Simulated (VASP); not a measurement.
Input:

```
CELL_PARAMETERS angstrom
      3.79355     0.00000     0.00000
      0.00000     3.79355     0.00000
      0.00000     0.00000     3.79355
ATOMIC_POSITIONS crystal
  Cu 0.00000 0.00000 0.50000
  Cu 0.50000 0.00000 0.00000
  Cu 0.00000 0.50000 0.00000
  N  0.00000 0.00000 0.00000
```

All values below come from r2SCAN meta-GGA, VASP's PBE PAW potentials (set 64) (plane waves; VASP 6.6.1). Numerical set-up: 520 eV cut-off, 7×7×7 Γ-centred mesh, tetrahedra with Blöchl corrections, potentials Cu N.

The cores are frozen, which limits the accuracy of field gradients.

Give the principal components of the electric field gradient (V/Å²) and the asymmetry η at each nucleus.

| atom | Vxx | Vyy | Vzz | η |
|---|---|---|---|---|
| Cu1 | 32.0 | 32.0 | -64.0 | 0.00 |
| Cu2 | 32.0 | 32.0 | -64.0 | 0.00 |
| Cu3 | 32.0 | 32.0 | -64.0 | 0.00 |
| N4 | 0.0 | 0.0 | 0.0 | - |

The structure comes from a computed database's Cu3N entry (Pm-3m); how it stands against other phases isn't given here. It was relaxed first.
